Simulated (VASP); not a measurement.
Given:

```
CELL_PARAMETERS angstrom
      1.46733    -2.54150     0.00000
      1.46733     2.54150     0.00000
      0.00000     0.00000     4.63121
ATOMIC_POSITIONS crystal
  Ti 0.33333 0.66667 0.25000
  Ti 0.66667 0.33333 0.75000
```

Level of theory: r2SCAN meta-GGA, VASP's PBE PAW potentials (set 64) (plane waves; VASP). Settings: 480 eV cut-off, 18×18×10 Γ-centred mesh, first-order Methfessel-Paxton smearing of 0.10 eV, potentials Ti_sv.

Each row applies one change to this cell, which was relaxed at other settings and keeps the small stress of the first row; at a fixed cut-off the stress holds a Pulay part, so it need not integrate to ΔE exactly. Stress is in GPa, positive when the cell is compressed.

```
change                             ΔE (meV/atom)    σxx    σyy    σzz  largest shear component, with its sign (GPa)  largest force (eV/Å)
---------------------------------  -------------  -----  -----  -----  --------------------------------------------  --------------------
none                                         0.0   0.35   0.35   0.41                                          0.00                 0.000
uniaxial strain of +0.5 % along z           -0.1  -0.03  -0.03  -0.49                                          0.00                 0.000
uniaxial strain of -0.5 % along z            0.7   0.75   0.75   1.40                                          0.00                 0.000
uniaxial strain of +1.0 % along z            0.2  -0.41  -0.41  -1.40                                          0.00                 0.000
uniaxial strain of -1.0 % along z            1.9   1.16   1.16   2.47                                          0.00                 0.000
uniaxial strain of +1.5 % along z            1.0  -0.79  -0.79  -2.36                                          0.00                 0.000
uniaxial strain of -1.5 % along z            3.6   1.56   1.56   3.60                                          0.00                 0.000
uniaxial strain of +2.0 % along z            2.3  -1.11  -1.11  -3.31                                          0.00                 0.000
uniaxial strain of -2.0 % along z            6.1   1.97   1.97   4.78                                          0.00                 0.000
uniaxial strain of +2.5 % along z            4.2  -1.40  -1.40  -4.25                                          0.00                 0.000
uniaxial strain of -2.5 % along z            9.2   2.39   2.39   5.96                                          0.00                 0.000
uniaxial strain of +3.0 % along z            6.6  -1.75  -1.75  -5.19                                          0.00                 0.000
uniaxial strain of -3.0 % along z           12.9   2.84   2.84   7.10                                          0.00                 0.000
```

Failed runs are left out, and for metals the shear rows, which the mesh's noise covers.

The compound is Ti in the hcp structure.
